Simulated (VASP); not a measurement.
# H10CO6 in VASP: notebook, part 3 of 4

VASP 6.6.1. Earlier steps stand in the parts before.

## (4) Single point, r2SCAN+D3(BJ)

File POSCAR:

```
H10CO6
1.0
    5.4814800000      0.0000000000      0.0000000000
    0.0000000000      5.4814800000      0.0000000000
    0.0000000000      0.0000000000      5.4814800000
O H C
6 10 1
Direct
    0.1781088319      0.7335427658      0.7066887045
    0.4506447164      0.1907696462      0.5833643469
    0.3719251005      0.6409035516      0.2182804644
    0.7005224866     -0.0994804323      0.9293840350
    0.9944029715      0.0899392135      0.2825696710
    0.9003590271      0.4803994542      0.4012055138
    0.2241912768      0.6511927436      0.8548603662
    0.0841743471      0.6232076009      0.6155636799
    0.4577778264      0.3322277925      0.4659325584
    0.3948021337      0.0517925816      0.4958149989
    0.4817676978      0.7672562884      0.1692608566
    0.2571750695      0.7341447930      0.3270831965
    0.6038880011     -0.0137189226      0.8086502186
    0.8477090129     -0.1459094989      0.8494421215
    0.9950962149      0.1304027379      0.1049898932
    0.9293293052      0.1664149098      0.6101636784
    0.9394178215      0.2659500719      0.4392244430
```

File INCAR.step1:

```
PREC = Accurate
ENCUT = 520
ISMEAR = -1
SIGMA = 0.02
LREAL = Auto
LASPH = True
NELM = 100
NBANDS = 39
GGA = PE
ALGO = Normal
EDIFF = 1E-4
LWAVE = True
LCHARG = False
```

File INCAR.step2:

```
PREC = Accurate
ENCUT = 520
EDIFF = 1E-7
ISMEAR = -1
SIGMA = 0.02
LREAL = Auto
LASPH = True
NELM = 100
ALGO = Normal
ISIF = 2
LWAVE = False
LCHARG = False
METAGGA = R2SCAN
LMIXTAU = True
IVDW = 12
VDW_S6 = 1.0
VDW_S8 = 0.78981345
VDW_A1 = 0.49484001
VDW_A2 = 5.73083694
NBANDS = 39
ISTART = 1
```

File KPOINTS:

```
Automatic mesh
0
Gamma
  1 1 1
```

Potentials or basis: VASP PAW PBE potentials, release 64 (O, H, C).

On the command line:

```
$ cat potpaw_PBE.64/O/POTCAR potpaw_PBE.64/H/POTCAR potpaw_PBE.64/C/POTCAR > POTCAR
$ cp INCAR.step1 INCAR
$ mpirun -np 1 vasp_gam > vasp.out
$ cp INCAR.step2 INCAR
$ mpirun -np 1 vasp_gam > vasp.out
```

OUTCAR:

```text
PREC = Accurate
   ENCUT = 520
   EDIFF = 1E-7
   ISMEAR = -1
   LREAL = Auto
   LASPH = True
   NELM = 100
   ISIF = 2
   METAGGA = R2SCAN
   IVDW = 12
   ISTART = 1
 IVDW          = 12

 ion  position               nearest neighbor table
   1  0.178  0.734  0.707-   8 0.94   7 0.96
   2  0.451  0.191  0.583-  10 0.95   9 1.01
   3  0.372  0.641  0.218-  11 0.96  12 1.01
   4  0.701  0.901  0.929-  14 0.95  13 0.97
   5  0.994  0.090  0.283-  15 1.00  17 1.33
   6  0.900  0.480  0.401-  17 1.21
   7  0.224  0.651  0.855-   1 0.96
   8  0.084  0.623  0.616-   1 0.94
   9  0.458  0.332  0.466-   2 1.01
  10  0.395  0.052  0.496-   2 0.95
  11  0.482  0.767  0.169-   3 0.96
  12  0.257  0.734  0.327-   3 1.01
  13  0.604  0.986  0.809-   4 0.97
  14  0.848  0.854  0.849-   4 0.95
  15  0.995  0.130  0.105-   5 1.00
  16  0.929  0.166  0.610-  17 1.09
  17  0.939  0.266  0.439-  16 1.09   6 1.21   5 1.33

  LATTYP: Found a simple cubic cell.
 ALAT       =     5.4814800000

  Lattice vectors:

[... 188 lines left out ...]
 cond. band min:       2.2764131832   @ k =   0.0000   0.0000   0.0000
 fundamental gap:      5.7757951892
 Fermi energy:        -2.9178441102

 k-point     1 :       0.0000    0.0000    0.0000
  band No.  band energies     occupation
      1     -25.9579      2.00000
      2     -23.9211      2.00000
      3     -23.3617      2.00000
      4     -23.1158      2.00000
      5     -22.7663      2.00000
      6     -22.6206      2.00000
[... 29 lines left out ...]
     36       8.8500      0.00000
     37       9.3196      0.00000
 [bands above 37 left out]

------------------------ aborting loop because EDIFF is reached ----------------------------------------

 Edisp (eV)   -0.34546

 E8    (eV) :    -0.0522

  FORCE on cell =-STRESS in cart. coord.  units (eV):
  Direction    XX          YY          ZZ          XY          YZ          ZX
  --------------------------------------------------------------------------------------
  -------------------------------------------------------------------------------------
  Total       0.87801    -0.68180     0.63557     2.48420     1.82137     1.15655
  in kB       8.54116    -6.63242     6.18269    24.16592    17.71807    11.25076
  external pressure =        2.70 kB  Pullay stress =        0.00 kB

 VOLUME and BASIS-vectors are now :
 -----------------------------------------------------------------------------
  energy-cutoff  :      520.00
  volume of cell :      164.70
      direct lattice vectors                 reciprocal lattice vectors
     5.481480000  0.000000000  0.000000000     0.182432482  0.000000000  0.000000000
     0.000000000  5.481480000  0.000000000     0.000000000  0.182432482  0.000000000
     0.000000000  0.000000000  5.481480000     0.000000000  0.000000000  0.182432482

 POSITION                                       TOTAL-FORCE (eV/Angst)
 -----------------------------------------------------------------------------------
      0.97630      4.02090      3.87370         0.552252      1.559989      1.057961
      2.47020      1.04570      3.19770         0.325291      1.794455     -0.385080
      2.03870      3.51310      1.19650        -1.596583      0.591262      1.305053
      3.83990      4.93618      5.09440        -0.749172      0.427884      0.411799
      5.45080      0.49300      1.54890         0.560432     -0.039762     -1.412949
      4.93530      2.63330      2.19920        -0.037985     -0.475815     -0.120877
[... 9 lines left out ...]
      5.09410      0.91220      3.34460         0.037535      0.375293      1.141132
      5.14940      1.45780      2.40760        -0.096448     -0.267380     -0.558363
 -----------------------------------------------------------------------------------
    total drift:                                0.001864      0.016452      0.002987

  FREE ENERGIE OF THE ION-ELECTRON SYSTEM (eV)
  ---------------------------------------------------
  free  energy   TOTEN  =       -95.7710816265 eV

  energy  without entropy=      -95.7710816265  energy(sigma->0) =      -95.77108163
```

OUTCAR.step1:

```text
PREC = Accurate
   ENCUT = 520
   ISMEAR = -1
   LREAL = Auto
   LASPH = True
[... 286 lines left out ...]
      5.45080      0.49300      1.54890         0.614325     -0.382535     -1.242372
      4.93530      2.63330      2.19920        -0.161442      0.085522     -0.178138
[... 9 lines left out ...]
      5.09410      0.91220      3.34460         0.022354      0.249170      1.293590
      5.14940      1.45780      2.40760        -0.056861     -0.428894     -0.523538
 -----------------------------------------------------------------------------------
    total drift:                                0.004925     -0.016389      0.011547

  FREE ENERGIE OF THE ION-ELECTRON SYSTEM (eV)
  ---------------------------------------------------
  free  energy   TOTEN  =       -87.7592923883 eV

  energy  without entropy=      -87.7592923883  energy(sigma->0) =      -87.75929239
```

Wall time 64 s (1 thread of Intel Xeon Platinum 8488C (Sapphire Rapids), shared host); peak memory 0.26 GiB.

Results:

| Quantity | Value |
| --- | --- |
| Free energy | -95.7711 eV |
| Pressure | 0.3 GPa |
| Largest force | 2.145 eV/Å |
| Band gap on the k mesh | 5.78 eV, direct |
| Dispersion energy per atom | -0.020 eV |

Forces in eV/Å, atoms in the order of the input:
```
O    0.552  1.560  1.058
O    0.325  1.794 -0.385
O   -1.597  0.591  1.305
O   -0.749  0.428  0.412
O    0.560 -0.040 -1.413
O   -0.038 -0.476 -0.121
H    0.358 -0.083  0.368
H   -1.240 -1.107 -0.900
H   -0.042 -1.034  0.831
H   -0.436 -0.551 -0.446
H    1.159  0.136 -0.692
H    0.784 -1.198 -0.989
H    0.013  0.186 -0.056
H    0.762 -0.539 -0.432
H   -0.353  0.224  0.877
H    0.038  0.375  1.141
C   -0.096 -0.267 -0.558
```

Levels at points of the mesh, in eV from the valence-band top:
| k point | band 22 | band 23 | band 24 | band 25 | band 26 | band 27 | band 28 | band 29 |
| --- | --- | --- | --- | --- | --- | --- | --- | --- |
| (0.00, 0.00, 0.00) | -0.77 | -0.56 | -0.33 | 0.00 | 5.78 | 6.03 | 8.73 | 9.85 |

Caveat: the standard files for N, O and F lose accuracy on very short bonds; the PAW data sets were made with another functional, which shifts forces and pressure a little. r2SCAN opens gaps a little over a GGA but as a rule still falls short of measured ones.

(Continued in part 4 of 4.)
